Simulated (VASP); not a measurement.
OSZICAR of a VASP run on SiO2 (space group P4_12_12):

OSZICAR:
```
       N       E                     dE             d eps       ncg     rms          rms(c)
DAV:   1     0.439811302045E+03    0.43981E+03   -0.33067E+04  1404   0.149E+03
DAV:   2    -0.748835637674E+02   -0.51469E+03   -0.50219E+03  1808   0.339E+02
DAV:   3    -0.109918230423E+03   -0.35035E+02   -0.34897E+02  1642   0.990E+01
DAV:   4    -0.110475721801E+03   -0.55749E+00   -0.55624E+00  1656   0.134E+01
DAV:   5    -0.110489225113E+03   -0.13503E-01   -0.13497E-01  1642   0.200E+00    0.284E+01
DAV:   6    -0.987936890826E+02    0.11696E+02   -0.52075E+01  1635   0.344E+01    0.136E+01
DAV:   7    -0.987154657469E+02    0.78223E-01   -0.13793E+00  1769   0.533E+00    0.514E+00
DAV:   8    -0.986770912863E+02    0.38374E-01   -0.69809E-02  1649   0.184E+00    0.176E+00
DAV:   9    -0.986866195914E+02   -0.95283E-02   -0.27346E-02  1635   0.112E+00    0.385E-01
DAV:  10    -0.986906467343E+02   -0.40271E-02   -0.68590E-03  1649   0.404E-01    0.123E-01
DAV:  11    -0.986906164322E+02    0.30302E-04   -0.22152E-03  1656   0.244E-01    0.311E-02
DAV:  12    -0.986906337936E+02   -0.17361E-04   -0.74662E-05  1649   0.479E-02    0.237E-02
DAV:  13    -0.986906455391E+02   -0.11746E-04   -0.36627E-05  1649   0.301E-02    0.418E-03
DAV:  14    -0.986906462137E+02   -0.67459E-06   -0.12666E-06  1664   0.607E-03    0.110E-03
DAV:  15    -0.986906462421E+02   -0.28444E-07   -0.62058E-08  1066   0.140E-03
   1 F= -.98690646E+02 E0= -.98690646E+02  d E =0.000000E+00
```

### Question
Which electronic solver shows in the log?

### Answer
It is blocked Davidson (ALGO = Normal, or the opening steps of other solvers). The INCAR had ALGO = Normal.

### Question
Can the final energy be trusted as converged?

### Answer
The run converged. It stopped with EDIFF = 1E-7, NELM = 100 (PBEsol GGA, plane waves, VASP's PBE PAW potentials (set 64)).

The structure comes from a computed database's SiO2 entry (P4_12_12), α-cristobalite. It was relaxed first.
